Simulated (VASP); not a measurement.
# A VASP study of Ni2SeS (revPBE + D4): structure first, properties next, part 2 of 7

What structure does Ni2SeS take at this level, and what are its properties? The cell is invented: it takes the structure of COD entry 9008672, MgS (space group 225 there), with some of its atoms replaced by other elements, volume scaled by an estimate. It may not be a known or stable phase.

VASP 6.6.1, plane waves and PAW; the level of theory is named at each step.

Still holding for the runs below: The k-mesh is coarse for a metal.

So far. Step 2 (Rough relaxation of the start cell): It ends with forces that vanish by symmetry and a pressure of -0.29 GPa. The relaxed cell has a = 3.408, c = 4.736 Å (conventional setting).

## 3. Relaxing cell and atoms (revPBE + D4)

Level of this step: revPBE with D4, spin-polarised from a ferromagnetic start; plane waves and PAW (Se, Ni, S); invented cell (VASP).

Properties are meant for the cell that this level of theory prefers, so cell and atoms are relaxed first (ISIF = 3) until forces and stress are small; EDIFFG sets the threshold.

The input, INCAR:

```
SYSTEM = Ni2SeS
PREC = Accurate
ENCUT = 400
EDIFF = 1E-06
NELM = 100
ISMEAR = 0
SIGMA = 0.05
LREAL = .FALSE.
ALGO = Normal
GGA = RE
IVDW = 13
NBANDS = 26
ISPIN = 2
MAGMOM = 0 1 1 0
LASPH = .TRUE.
LMAXMIX = 4
LORBIT = 11
LWAVE = .FALSE.
LCHARG = .FALSE.
KPAR = 2
IBRION = 2
NSW = 60
ISIF = 3
EDIFFG = -0.01
```

The input, POSCAR:

```
Ni2SeS
1.0
    3.4080245807      0.0000000000      0.0000000000
    0.0000000000      3.4080245807      0.0000000000
    0.0000000000      0.0000000000      4.7355174113
Se Ni S
1 2 1
Direct
    0.5000000000      0.5000000000      0.0000000000
    0.5000000000      0.5000000000      0.5000000000
    0.0000000000      0.0000000000      0.0000000000
    0.0000000000      0.0000000000      0.5000000000
```

The input, KPOINTS:

```
Automatic mesh
0
Gamma
6 6 4
0 0 0
```

PAW data sets: Se, Ni and S (PBE family, release 64).

Run with:

```console
$ mpirun -np 2 vasp_std
```

The log of the run:

```text
[banner, memory and clock lines left out]
running    2 mpi-ranks, on    1 nodes
 distrk:  each k-point on    1 cores,    2 groups
 distr:  one band on    1 cores,    1 groups

 POSCAR found type information on POSCAR SeNiS
 POSCAR found :  3 types and       4 ions
 [... a notice as in an earlier step ...]

 LDA part: xc-table for (Slater+PW92), standard interpolation
 POSCAR, INCAR and KPOINTS ok, starting setup
 FFT: planning ... GRIDC
 FFT: planning ... GRID_SOFT
 FFT: planning ... GRID
 WAVECAR not read
 entering main loop
       N       E                     dE             d eps       ncg     rms          rms(c)
DAV:   1     0.194643354682E+03    0.19464E+03   -0.11858E+04  3168   0.116E+03
DAV:   2    -0.345602971457E+01   -0.19810E+03   -0.18371E+03  3238   0.272E+02
DAV:   3    -0.187782099712E+02   -0.15322E+02   -0.14577E+02  3724   0.842E+01
DAV:   4    -0.191644605545E+02   -0.38625E+00   -0.38466E+00  3684   0.133E+01
DAV:   5    -0.191750433505E+02   -0.10583E-01   -0.10579E-01  4054   0.227E+00    0.171E+01
DAV:   6    -0.209348731380E+02   -0.17598E+01   -0.20881E+01  3730   0.817E+01    0.210E+01
DAV:   7    -0.174650816310E+02    0.34698E+01   -0.74766E+00  3596   0.646E+01    0.615E+00
DAV:   8    -0.180223975976E+02   -0.55732E+00   -0.33967E+00  4458   0.315E+01    0.891E+00
DAV:   9    -0.175359999572E+02    0.48640E+00   -0.22506E+00  4198   0.259E+01    0.224E+00
DAV:  10    -0.175316716878E+02    0.43283E-02   -0.12832E-01  4400   0.454E+00    0.611E-01
DAV:  11    -0.175324657678E+02   -0.79408E-03   -0.81292E-03  4416   0.879E-01    0.206E-01
DAV:  12    -0.175326018750E+02   -0.13611E-03   -0.64679E-04  4162   0.360E-01    0.951E-02
DAV:  13    -0.175326733957E+02   -0.71521E-04   -0.10035E-04  4098   0.122E-01    0.373E-02
DAV:  14    -0.175326856301E+02   -0.12234E-04   -0.19006E-05  4528   0.523E-02    0.203E-02
DAV:  15    -0.175326907971E+02   -0.51670E-05   -0.63770E-06  3006   0.319E-02    0.143E-02
DAV:  16    -0.175326940690E+02   -0.32719E-05   -0.44991E-06  2684   0.267E-02    0.110E-02
DAV:  17    -0.175326972492E+02   -0.31802E-05   -0.56281E-06  3098   0.313E-02    0.838E-03
DAV:  18    -0.175326994007E+02   -0.21515E-05   -0.40288E-06  2728   0.255E-02    0.620E-03
DAV:  19    -0.175327010748E+02   -0.16740E-05   -0.55540E-06  2948   0.316E-02    0.424E-03
DAV:  20    -0.175327022086E+02   -0.11338E-05   -0.94198E-06  3692   0.399E-02    0.327E-03
DAV:  21    -0.175327030874E+02   -0.87876E-06   -0.35563E-06  2610   0.233E-02
   1 F= -.21095134E+02 E0= -.21092026E+02  d E =-.210951E+02  mag=     0.0352
 curvature:   0.00 expect dE= 0.000E+00 dE for cont linesearch  0.000E+00
 trial: gam= 0.00000 g(F)=  0.000E+00 g(S)=  0.226E-02 ort = 0.000E+00 (trialstep = 0.100E+01)
 search vector abs. value=  0.226E-02
 bond charge predicted
       N       E                     dE             d eps       ncg     rms          rms(c)
DAV:   1    -0.175334651777E+02   -0.76297E-03   -0.21154E-01  3566   0.356E+00    0.696E-01
DAV:   2    -0.175326107453E+02    0.85443E-03   -0.47651E-02  3790   0.402E+00    0.700E-01
DAV:   3    -0.175280554845E+02    0.45553E-02   -0.38424E-02  3500   0.401E+00    0.555E-01
DAV:   4    -0.175264461628E+02    0.16093E-02   -0.22096E-02  3984   0.275E+00    0.329E-01
DAV:   5    -0.175250780503E+02    0.13681E-02   -0.39943E-03  4470   0.102E+00    0.473E-02
DAV:   6    -0.175250882838E+02   -0.10233E-04   -0.28561E-04  3960   0.143E-01    0.257E-02
DAV:   7    -0.175250927896E+02   -0.45059E-05   -0.18009E-05  4290   0.434E-02    0.182E-02
DAV:   8    -0.175250993786E+02   -0.65890E-05   -0.67013E-06  3098   0.350E-02    0.171E-02
DAV:   9    -0.175251018396E+02   -0.24610E-05   -0.11458E-06  1822   0.117E-02    0.169E-02
DAV:  10    -0.175251001700E+02    0.16696E-05   -0.61202E-07  1652   0.122E-02    0.168E-02
DAV:  11    -0.175250972008E+02    0.29692E-05   -0.94652E-07  1672   0.144E-02    0.165E-02
DAV:  12    -0.175250520249E+02    0.45176E-04   -0.21578E-04  3820   0.214E-01    0.152E-02
DAV:  13    -0.175250698389E+02   -0.17814E-04   -0.14727E-05  3276   0.349E-02    0.715E-03
DAV:  14    -0.175250698368E+02    0.21282E-08   -0.38322E-06  2368   0.291E-02
   2 F= -.21096345E+02 E0= -.21093057E+02  d E =-.121138E-02  mag=     0.0055
[...]
3 F= -.21096353E+02 E0= -.21093063E+02  d E =-.121938E-02  mag=     0.0099
[...]
4 F= -.21096358E+02 E0= -.21093052E+02  d E =-.406784E-05  mag=     0.0014
 trial-energy change:   -0.000004  1 .order   -0.000024   -0.000109    0.000062
 step:   0.4739(harm=  0.6488)  dis= 0.00000  next Energy=   -21.096377 (dE=-0.235E-04)
 bond charge predicted
       N       E                     dE             d eps       ncg     rms          rms(c)
DAV:   1    -0.175275778667E+02    0.27585E-02   -0.45728E-03  3568   0.862E-01    0.171E-01
DAV:   2    -0.175277263460E+02   -0.14848E-03   -0.32682E-03  3454   0.111E+00    0.181E-01
DAV:   3    -0.175272296780E+02    0.49667E-03   -0.11829E-03  3438   0.727E-01    0.550E-02
DAV:   4    -0.175272457808E+02   -0.16103E-04   -0.44209E-04  4402   0.383E-01    0.722E-02
DAV:   5    -0.175272007172E+02    0.45064E-04   -0.18621E-04  4338   0.248E-01    0.137E-02
DAV:   6    -0.175272005895E+02    0.12776E-06   -0.55253E-06  3122   0.239E-02
   5 F= -.21096378E+02 E0= -.21093078E+02  d E =-.245079E-04  mag=     0.0031
 curvature:  -0.26 expect dE=-0.985E-06 dE for cont linesearch -0.685E-06
 trial: gam=-0.13863 g(F)=  0.375E-64 g(S)=  0.376E-05 ort = 0.172E-04 (trialstep = 0.907E+00)
 search vector abs. value=  0.117E-05
 reached required accuracy - stopping structural energy minimisation
```

It took 70 s on 2 MPI ranks of Intel Xeon Platinum 8488C (Sapphire Rapids), shared host; peak memory 0.36 GiB.

From OUTCAR (step 3):

```text
  LATTYP: Found a simple tetragonal cell.
 ALAT       =     3.4080245807
 C/A-ratio  =     1.3895197347

The static configuration has the point symmetry D_4h.

 Found     30 irreducible k-points:

   k-points           NKPTS =     30   k-points in BZ     NKDIM =     30   number of bands    NBANDS=     26

   dimension x,y,z NGX =    24 NGY =   24 NGZ =   32
   dimension x,y,z NGXF=    48 NGYF=   48 NGZF=   64

   ENCUT  =  400.0 eV  29.40 Ry    5.42 a.u.   5.56  5.56  7.72*2*pi/ulx,y,z

   NELECT =      32.0000    total number of electrons

 E-fermi :   8.5691

 spin component 1
 k-point     1 :       0.0000    0.0000    0.0000
  band No.  band energies     occupation
    ...
     14       7.2540      1.00000
     15       7.7066      1.00000
     16       7.7215      1.00000
     17       7.8120      1.00000
     18       7.8120      1.00000
     19      10.2983      0.00000
     20      13.5048      0.00000
     21      14.9260      0.00000
     22      18.6234      0.00000
     23      18.6234      0.00000
    ...

 k-point     2 :       0.1667    0.0000    0.0000
  band No.  band energies     occupation
    ...
     13       7.3159      1.00000
     14       7.5655      1.00000
     15       7.5856      1.00000
     16       7.6660      1.00000
     17       7.8678      1.00000
     18       8.8474      0.00000
     19      11.4726      0.00000
     20      14.6648      0.00000
     21      15.6138      0.00000
     22      17.4037      0.00000
    ...

 k-point     3 :       0.3333    0.0000    0.0000
  band No.  band energies     occupation
    ...
     12       7.0809      1.00000
     13       7.4926      1.00000
     14       7.5410      1.00000
     15       7.6040      1.00000
     16       7.9261      1.00000
     17       8.9993      0.00000
     18      10.2302      0.00000
     19      12.8350      0.00000
     20      15.3943      0.00000
     21      16.7329      0.00000
    ...

 k-point     4 :       0.5000    0.0000    0.0000
  band No.  band energies     occupation
    ...
     12       7.1613      1.00000
     13       7.5146      1.00000
     14       7.6138      1.00000
     15       7.6965      1.00000
     16       7.7919      1.00000
     17      10.0969      0.00000
     18      10.5597      0.00000
     19      13.9264      0.00000
     20      14.1038      0.00000
     21      16.5914      0.00000
    ...

  DFT-D4 for vdW energy calculation

  Edisp (eV):   -3.56918

  Total       0.01067     0.01067     0.00918     0.00000    -0.00000    -0.00000
  in kB       0.31145     0.31145     0.26810     0.00000    -0.00000    -0.00000
  external pressure =        0.30 kB  Pullay stress =        0.00 kB

  energy-cutoff  :      400.00
  volume of cell :       54.89
      direct lattice vectors                 reciprocal lattice vectors
     3.397855212  0.000000000 -0.000000000     0.294303299  0.000000000  0.000000000
     0.000000000  3.397855212  0.000000000     0.000000000  0.294303299  0.000000000
    -0.000000000 -0.000000000  4.754060685     0.000000000  0.000000000  0.210346495

 POSITION                                       TOTAL-FORCE (eV/Angst)
 -----------------------------------------------------------------------------------
      1.69893      1.69893     -0.00000        -0.000000     -0.000000      0.000000
      1.69893      1.69893      2.37703         0.000000      0.000000      0.000000
      0.00000      0.00000      0.00000        -0.000000     -0.000000      0.000000
     -0.00000     -0.00000      2.37703        -0.000000     -0.000000      0.000000
 -----------------------------------------------------------------------------------
    total drift:                                0.000000      0.000000     -0.000000

  FREE ENERGIE OF THE ION-ELECTRON SYSTEM (eV)
  ---------------------------------------------------
  free  energy   TOTEN  =       -21.0963779472 eV

  energy  without entropy=      -21.0897773406  energy(sigma->0) =      -21.09307764

 total charge
# of ion       s       p       d       tot
------------------------------------------
    1        1.462   2.351   0.103   3.916
    2        0.413   0.416   8.420   9.249
    3        0.430   0.434   8.449   9.313
    4        1.349   2.305   0.000   3.655
--------------------------------------------------
tot          3.655   5.506  16.971  26.132

 magnetization (x)
# of ion       s       p       d       tot
------------------------------------------
    1        0.000   0.000   0.000   0.000
    2        0.000   0.000   0.001   0.001
    3        0.000   0.000   0.001   0.001
    4        0.000   0.000   0.000   0.000
--------------------------------------------------
tot          0.000   0.001   0.002   0.002

[... 2 parts as in an earlier step ...]

[... 11 further parts left out ...]
```

The moments of the start collapse, so the state is non-magnetic; other starts or orders were not tried.

Relaxation path:

| step | energy less that of the first step (eV) | largest force (eV/Å) | pressure (GPa) | volume (Å³) |
| --- | --- | --- | --- | --- |
| 1 | 0.0000 | 0.0000 | -0.22 | 55.00 |
| 2 | -0.0012 | 0.0000 | 0.12 | 54.85 |
| 3 | -0.0012 | 0.0000 | 0.15 | 54.84 |
| 4 | -0.0012 | 0.0000 | -0.08 | 54.94 |
| 5 | -0.0012 | 0.0000 | 0.03 | 54.89 |

| conventional cell, symmetrised | before | after | change |
| --- | --- | --- | --- |
| a (Å) | 3.408 | 3.398 | -0.3 % |
| b (Å) | 3.408 | 3.398 | -0.3 % |
| c (Å) | 4.736 | 4.754 | +0.4 % |
| volume (Å³/atom) | 13.75 | 13.72 | -0.2 % |

Final coordinates:

```xyz
4
Lattice="3.3979 0.0000 0.0000 0.0000 3.3979 0.0000 0.0000 0.0000 4.7541" Properties=species:S:1:pos:R:3 pbc="T T T"
Se    1.6989    1.6989    0.0000
Ni    1.6989    1.6989    2.3770
Ni    0.0000    0.0000    0.0000
S     0.0000    0.0000    2.3770
```

Numbers from this step:

| Quantity | Value |
| --- | --- |
| irreducible k-points | 30 |
| free energy (TOTEN) | -21.10 eV |
| energy at zero smearing | -21.09 eV |
| Fermi energy | 8.569 eV |
| pressure | 0.0297 GPa |
| moment of the cell, from the last line of the log | 0 μB |
| SCF cycles over all ionic steps | 58 |

Spin moment in the PAW sphere by atom:

| atom | spin moment in the PAW sphere (μB) |
| --- | --- |
| Se1 | 0.0000 |
| Ni2 | 0.0010 |
| Ni3 | 0.0010 |
| S4 | 0.0000 |

It ends with forces that vanish by symmetry and a pressure of 0.03 GPa.

(Part 2 of 7 ends here.)

[Lines on the potential files, build, host, timing and source positions are cut from VASP's logs without a mark.]

[Logs are printed without paths, hosts, clocks, repeated set-up lines and the standing remarks that a program may print on its own settings, such as how far it seeks lower states.]

[Hosts, paths, dates, database ids (printed as entryN), source tags and the programs' standing remarks are cut or masked in the printed files.]

[A measured line is paired with the nearest computed mode of its activity, which favours agreement.]

[In band tables of VASP the shares of atoms and orbitals are scaled to a sum of 1 inside the atoms' spheres.]
